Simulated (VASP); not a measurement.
# Nb in VASP: single point with LDA

Aim: the single point of Nb with LDA.

All numbers are computed with VASP 6.6.1; they aren't measurements. Logs are shortened: lines on timing, memory, paths and dates and some standing lists are left out, and cuts for length are marked.

**1. Starting point**

The cell holds a slab with vacuum, 2 atoms: a = 2.858 Å, b = 2.858 Å, c = 13.333 Å, α = 90.00°, β = 90.00°, γ = 70.53°.

The cell was built by a generator and needn't be a form met in nature.

**2. Single point, LDA**

Input file INCAR:

```
ALGO = Normal
DIPOL = 0.5 0.5 0.500
EDIFF = 1E-6
ENCUT = 520
GGA = CA
IDIPOL = 3
ISIF = 2
ISMEAR = 0
LASPH = T
LCHARG = F
LDIPOL = T
LREAL = F
LWAVE = F
NBANDS = 20
NELM = 60
PREC = Accurate
SIGMA = 0.1
```

Input file KPOINTS:

```
k-points
0
Gamma
  6 6 1
```

Input file POSCAR:

```
Nb
1.0
    1.6500000000      2.3334500000      0.0000000000
   -1.6500000000      2.3334500000      0.0000000000
    0.0000000000      0.0000000000     13.3334500000
Nb
2
Direct
    0.0000000000      0.0000000000      0.4124963200
    0.5000000000      0.5000000000      0.5875036800
```

Potentials or basis: VASP PAW LDA potentials, release 64 (Nb_sv).

Launch:

```bash
> cat potpaw_LDA.64/Nb_sv/POTCAR > POTCAR
> mpirun -np 1 vasp_std > vasp.out
```

OUTCAR:

```text
EDIFF = 1E-6
   ENCUT = 520
   GGA = CA
   ISIF = 2
   ISMEAR = 0
   LASPH = T
   LREAL = F
   NELM = 60
   PREC = Accurate

 ion  position               nearest neighbor table
   1  0.000  0.000  0.412-   2 2.86   2 2.86
   2  0.500  0.500  0.588-   1 2.86   1 2.86

  LATTYP: Found a base centered orthorhombic cell.
 ALAT       =     3.3000000000
 B/A-ratio  =     1.4142121212
 C/A-ratio  =     4.0404393939

  Lattice vectors:

 A1 = (   1.6500000000,  -2.3334500000,   0.0000000000)
 A2 = (   1.6500000000,   2.3334500000,   0.0000000000)
 A3 = (   0.0000000000,   0.0000000000,  13.3334500000)

Analysis of symmetry for initial positions (statically):
=====================================================================
 Subroutine PRICEL returns:
 Original cell was already a primitive cell.

 Routine SETGRP: Setting up the symmetry group for a
 base centered orthorhombic supercell.

 Subroutine GETGRP returns: Found  8 space group operations
 (whereof  4 operations were pure point group operations)
 out of a pool of  8 trial point group operations.

The static configuration has the point symmetry C_2v.
 The point group associated with its full space group is D_2h.

Analysis of symmetry for dynamics (positions and initial velocities):
=====================================================================
 Subroutine PRICEL returns:
 Original cell was already a primitive cell.

 Routine SETGRP: Setting up the symmetry group for a
 base centered orthorhombic supercell.

 Subroutine GETGRP returns: Found  8 space group operations
 (whereof  4 operations were pure point group operations)
 out of a pool of  8 trial point group operations.

The dynamic configuration has the point symmetry C_2v.
 The point group associated with its full space group is D_2h.

 Subroutine INISYM returns: Found  8 space group operations
 (whereof  4 operations are pure point group operations),
 and found     1 'primitive' translations

----------------------------------------------------------------------------------------

                                     Primitive cell

  volume of cell :     102.6727

  direct lattice vectors                    reciprocal lattice vectors
     1.650000000  2.333450000  0.000000000     0.303030303  0.214275001  0.000000000
    -1.650000000  2.333450000  0.000000000    -0.303030303  0.214275001  0.000000000
     0.000000000  0.000000000 13.333450000     0.000000000  0.000000000  0.074999344

  length of vectors
     2.857881891  2.857881891 13.333450000     0.371134936  0.371134936  0.074999344

  position of ions in fractional coordinates (direct lattice)
     0.000000000  0.000000000  0.412496320
     0.500000000  0.500000000  0.587503680

  ion indices of the primitive-cell ions
   primitive index   ion index
                 1           1
                 2           2

----------------------------------------------------------------------------------------

 KPOINTS: k-points

Automatic generation of k-mesh.
 Grid dimensions read from file:
 generate k-points for:    6    6    1

 Generating k-lattice:

  Cartesian coordinates                     Fractional coordinates (reciprocal lattice)
     0.050505051  0.035712500  0.000000000     0.166666667 -0.000000000  0.000000000
    -0.050505051  0.035712500  0.000000000    -0.000000000  0.166666667  0.000000000
     0.000000000  0.000000000  0.074999344     0.000000000  0.000000000  1.000000000

  Length of vectors
     0.061855823  0.061855823  0.074999344

  Shift w.r.t. Gamma in fractional coordinates (k-lattice)
     0.000000000  0.000000000  0.000000000

 Subroutine IBZKPT returns following result:
 ===========================================

 Found     13 irreducible k-points:

 Following reciprocal coordinates:
            Coordinates               Weight
  0.000000  0.000000  0.000000      1.000000
  0.166667  0.000000  0.000000      4.000000
  0.333333  0.000000  0.000000      4.000000
  0.500000  0.000000  0.000000      2.000000
  0.166667  0.166667  0.000000      2.000000
  0.333333  0.166667  0.000000      4.000000
  0.500000  0.166667  0.000000      4.000000
 -0.333333  0.166667  0.000000      4.000000
 -0.166667  0.166667  0.000000      2.000000
  0.333333  0.333333  0.000000      2.000000
  0.500000  0.333333  0.000000      4.000000
 -0.333333  0.333333  0.000000      2.000000
  0.500000  0.500000  0.000000      1.000000
   k-points           NKPTS =     13   k-points in BZ     NKDIM =     13   number of bands    NBANDS=     20
   number of dos      NEDOS =    301   number of ions     NIONS =      2
   total plane-waves  NPLWV =  57600
   dimension x,y,z NGX =    24 NGY =   24 NGZ =  100
   dimension x,y,z NGXF=    48 NGYF=   48 NGZF=  200
   ions per type =               2
   NGX,Y,Z   is equivalent  to a cutoff of  13.96, 13.96, 12.47 a.u.
   NGXF,Y,Z  is equivalent  to a cutoff of  27.92, 27.92, 24.94 a.u.
 SYSTEM =  unknown system
   PREC   = accura    normal or accurate (medium, high low for compatibility)
   ISTART =      0    job   : 0-new  1-cont  2-samecut
   ICHARG =      2    charge: 1-file 2-atom 10-const
   ISPIN  =      1    spin polarized calculation?
   LNONCOLLINEAR =      F non collinear calculations
   LSORBIT =      F    spin-orbit coupling
   LASPH  =      T    aspherical Exc in radial PAW
   ENCUT  =  520.0 eV  38.22 Ry    6.18 a.u.   5.31  5.31 24.79*2*pi/ulx,y,z
   NELM   =     60;   NELMIN=  2; NELMDL= -5     # of ELM steps
   EDIFF  = 0.1E-05   stopping-criterion for ELM
   LREAL  =      F    real-space projection
   EDIFFG = 0.1E-04   stopping-criterion for IOM
   NSW    =      0    number of steps for IOM
   IBRION =     -1    ionic relax: 0-MD 1-quasi-New 2-CG
   NFREE  =      0    steps in history (QN), initial steepest desc. (CG)
   ISIF   =      2    stress and relaxation
   ISYM   =      2    0-nonsym 1-usesym 2-fastsym
   POTIM  = 0.5000    time-step for ionic-motion
   TEBEG  =    0.0;   TEEND  =   0.0 temperature during run
   PSTRESS=    0.0 pullay stress
   NELECT =      26.0000    total number of electrons
   NUPDOWN=      -1.0000    fix difference up-down
   EMIN   =  10.00;   EMAX   =-10.00  energy-range for DOS
   EFERMI =   0.00;   METHOD = LEGACY
   ISMEAR =     0;   SIGMA  =   0.10  broadening in eV -4-tet -1-fermi 0-gaus
   EFERMI_NEDOS =   21; number of points for ismear=-14 and -15
   IALGO  =     38    algorithm
   IMIX   =      4    mixing-type and parameters
     AMIX     =   0.40;   BMIX     =  1.00
     AMIX_MAG =   1.60;   BMIX_MAG =  1.00
  volume/ion in A,a.u.               =      51.34       346.43
  Fermi-wavevector in a.u.,A,eV,Ry     =   1.035733  1.957251 14.595540  1.072742
  Thomas-Fermi vector in A             =   2.170090
   LORBIT       =      0    0 simple, 1 ext, 2 COOP (PROOUT), +10 PAW based schemes
   GGA     = CA    functional components
   LHFCALC =     F    Hartree Fock is set to
   AEXX    =    0.0000 exact exchange contribution
   IVDW    =     0    specifies the selected vdW correction
   LEPSILON=     F    determine dielectric tensor
   LRPA    =     F    only Hartree local field effects (RPA)
 non-spin polarized calculation
 Gauss-broadening in eV      SIGMA  =   0.10
  energy-cutoff  :      520.00
  volume of cell :      102.67
 maximum number of plane-waves:      2778
 NGX is ok and might be reduce to    24
   NGX = 11   NGY = 11   NGZ = 49

 dipolmoment           0.000000      0.000000      0.000000 electrons x Angstroem

 number of electron      26.0000001 magnetization

 dipolmoment           0.000000      0.000000     -0.000000 electrons x Angstroem

 Free energy of the ion-electron system (eV)
  ---------------------------------------------------
  ext. energy  EPLUGINS =         0.00000000
  ---------------------------------------------------
  free energy    TOTEN  =       -19.94202548 eV

  energy without entropy =      -19.92220242  energy(sigma->0) =      -19.93211395

 E-fermi :   1.0960     XC(G=0):  -6.0656

 val. band max:        1.0792886224   @ k =  -0.3333   0.3333   0.0000
 cond. band min:       1.1185189079   @ k =   0.1667   0.0000   0.0000
 fundamental gap:      0.0392302855
 Fermi energy:         1.0960162591

 k-point     1 :       0.0000    0.0000    0.0000
  band No.  band energies     occupation
      1     -53.3708      2.00000
      2     -53.2473      2.00000
      3     -29.9520      2.00000
      4     -29.2781      2.00000
      5     -29.1318      2.00000
      6     -28.9180      2.00000
[... 12 lines left out ...]
     19       4.1699      0.00000
     20       4.5130      0.00000

 k-point     2 :       0.1667    0.0000    0.0000
  band No.  band energies     occupation
      1     -53.3319      2.00000
      2     -53.2244      2.00000
      3     -29.8971      2.00000
      4     -29.4154      2.00000
      5     -29.1681      2.00000
      6     -29.1321      2.00000
[... 12 lines left out ...]
     19       4.0678      0.00000
     20       4.6516      0.00000

 k-point     3 :       0.3333    0.0000    0.0000
  band No.  band energies     occupation
      1     -53.2470      2.00000
      2     -53.1844      2.00000
      3     -29.8745      2.00000
      4     -29.8104      2.00000
      5     -29.4931      2.00000
      6     -29.2849      2.00000
[... 12 lines left out ...]
     19       4.6875      0.00000
     20       4.7002      0.00000

 k-point     4 :       0.5000    0.0000    0.0000
  band No.  band energies     occupation
      1     -53.1841      2.00000
      2     -53.1841      2.00000
      3     -30.0211      2.00000
      4     -30.0211      2.00000
      5     -29.4210      2.00000
      6     -29.4210      2.00000
[... 12 lines left out ...]
     19       5.3028      0.00000
     20       5.3028      0.00000

 k-point     5 :       0.1667    0.1667    0.0000
  band No.  band energies     occupation
      1     -53.3141      2.00000
      2     -53.1996      2.00000
      3     -29.8789      2.00000
      4     -29.2737      2.00000
      5     -29.2577      2.00000
      6     -29.1600      2.00000
[... 12 lines left out ...]
     19       4.4827      0.00000
     20       4.9691      0.00000

 k-point     6 :       0.3333    0.1667    0.0000
  band No.  band energies     occupation
      1     -53.2447      2.00000
      2     -53.1534      2.00000
      3     -29.8263      2.00000
      4     -29.6834      2.00000
      5     -29.5479      2.00000
      6     -29.2297      2.00000
[... 12 lines left out ...]
     19       4.7910      0.00000
     20       4.9041      0.00000

 k-point     7 :       0.5000    0.1667    0.0000
  band No.  band energies     occupation
      1     -53.1839      2.00000
      2     -53.1410      2.00000
      3     -29.9673      2.00000
      4     -29.9485      2.00000
      5     -29.5377      2.00000
      6     -29.3427      2.00000
[... 12 lines left out ...]
     19       6.7435      0.00000
     20       7.4175      0.00000

 k-point     8 :      -0.3333    0.1667    0.0000
  band No.  band energies     occupation
      1     -53.1930      2.00000
      2     -53.1756      2.00000
      3     -29.8472      2.00000
      4     -29.8268      2.00000
      5     -29.4228      2.00000
      6     -29.4149      2.00000
[... 12 lines left out ...]
     19       5.5552      0.00000
     20       6.1123      0.00000

 k-point     9 :      -0.1667    0.1667    0.0000
  band No.  band energies     occupation
      1     -53.2784      2.00000
      2     -53.2061      2.00000
      3     -29.8260      2.00000
      4     -29.5728      2.00000
      5     -29.2081      2.00000
      6     -29.1581      2.00000
[... 12 lines left out ...]
     19       4.7179      0.00000
     20       4.8175      0.00000

 k-point    10 :       0.3333    0.3333    0.0000
  band No.  band energies     occupation
      1     -53.1987      2.00000
      2     -53.1028      2.00000
      3     -29.8240      2.00000
      4     -29.6817      2.00000
      5     -29.6372      2.00000
      6     -29.5009      2.00000
[... 12 lines left out ...]
     19       4.8969      0.00000
     20       5.5261      0.00000

 k-point    11 :       0.5000    0.3333    0.0000
  band No.  band energies     occupation
      1     -53.1562      2.00000
      2     -53.0816      2.00000
      3     -29.9693      2.00000
      4     -29.8279      2.00000
      5     -29.6547      2.00000
      6     -29.5631      2.00000
[... 12 lines left out ...]
     19       7.5305      0.00000
     20       8.0667      0.00000

 k-point    12 :      -0.3333    0.3333    0.0000
  band No.  band energies     occupation
      1     -53.1523      2.00000
      2     -53.1194      2.00000
      3     -29.7785      2.00000
      4     -29.7447      2.00000
      5     -29.7188      2.00000
      6     -29.6131      2.00000
[... 12 lines left out ...]
     19       6.9538      0.00000
     20       8.3887      0.00000

 k-point    13 :       0.5000    0.5000    0.0000
  band No.  band energies     occupation
      1     -53.1400      2.00000
      2     -53.0537      2.00000
      3     -30.0894      2.00000
      4     -29.8771      2.00000
      5     -29.6331      2.00000
      6     -29.6185      2.00000
[... 12 lines left out ...]
     19       6.9659      0.00000
     20       8.6345      0.00000

------------------------ aborting loop because EDIFF is reached ----------------------------------------

 vacuum level on the upper side and lower side of the slab       (xc-potential included)        -0.468        -0.468

  FORCE on cell =-STRESS in cart. coord.  units (eV):
  Direction    XX          YY          ZZ          XY          YZ          ZX
  --------------------------------------------------------------------------------------
  -------------------------------------------------------------------------------------
  Total       -4.9371687     -6.9930346     -3.3492052      0.0000000      0.0000000      0.0000000
  in kB      -77.0430694   -109.1242534    -52.2633648      0.0000000      0.0000000      0.0000000
  external PRESSURE =     -79.4768959 kB  Pullay stress =       0.0000000 kB

 VOLUME and BASIS-vectors are now :
 -----------------------------------------------------------------------------
  energy-cutoff  :      520.00
  volume of cell :      102.67
      direct lattice vectors                 reciprocal lattice vectors
     1.650000000  2.333450000  0.000000000     0.303030303  0.214275001  0.000000000
    -1.650000000  2.333450000  0.000000000    -0.303030303  0.214275001  0.000000000
     0.000000000  0.000000000 13.333450000     0.000000000  0.000000000  0.074999344

 POSITION                                       TOTAL-FORCE (eV/Angst)
 -----------------------------------------------------------------------------------
      0.00000      0.00000      5.50000         0.000000     -0.000000      1.425133
      0.00000      2.33345      7.83345         0.000000      0.000000     -1.425133
 -----------------------------------------------------------------------------------
    total drift:                                0.000000     -0.000000     -0.000000

  FREE ENERGIE OF THE ION-ELECTRON SYSTEM (eV)
  ---------------------------------------------------
  free  energy   TOTEN  =       -19.9420254810 eV

  energy  without entropy=      -19.9222024190  energy(sigma->0) =      -19.93211395

 vacuum level on the upper side and lower side of the slab         5.410         5.410
```

Run time: 18 s. Hardware: 1 thread of Intel Xeon 6975P-C (Granite Rapids), shared host; peak memory 0.19 GiB.

Results:

- Free energy: -19.9420 eV
- Largest force: 1.425 eV/Å
- Band gap on the k mesh: none (metal or under the smearing width)

Forces in eV/Å, atoms in the order of the input:
```
Nb   0.000  0.000  1.425
Nb   0.000  0.000 -1.425
```

Caveat: the k mesh is coarse (spacing up to 0.39 Å⁻¹), so the values aren't converged.
